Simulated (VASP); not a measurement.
Given:

```
CELL_PARAMETERS angstrom
      3.65693     0.00000     0.00000
      0.00000     5.64382     0.00000
      0.00000     0.00000    24.52945
ATOMIC_POSITIONS crystal
  Y  0.50000 0.50000 0.39241
  Y  0.00000 0.00000 0.34937
  Y  0.00000 0.50000 0.52152
  Y  0.50000 0.00000 0.47848
  Y  0.50000 0.50000 0.65063
  Y  0.00000 0.00000 0.60759
```

Computed with PBE GGA, VASP's PBE PAW potentials (set 64) (plane waves; VASP 6.6.1). Numerical set-up: PREC = Normal, EDIFF = 1E-5, 400 eV cut-off, 8×5×1 Γ-centred mesh, first-order Methfessel-Paxton smearing of 0.10 eV, potentials Y_sv.

Task: The ions are relaxed. Predict the relaxed structure.

Result: 
```
CELL_PARAMETERS angstrom
      3.65693     0.00000     0.00000
      0.00000     5.64382     0.00000
      0.00000     0.00000    24.52945
ATOMIC_POSITIONS crystal
  Y  0.50000 0.50000 0.39824
  Y  0.00000 0.00000 0.35258
  Y  0.00000 0.50000 0.52393
  Y  0.50000 0.00000 0.47607
  Y  0.50000 0.50000 0.64742
  Y  0.00000 0.00000 0.60176
```

Task: How much energy does the relaxation gain?

Result: The energy (σ→0) changes by -14.4 meV/atom, in 12 ionic steps.

The cell is a thin slab with vacuum, built from Y (hcp): (100) face.
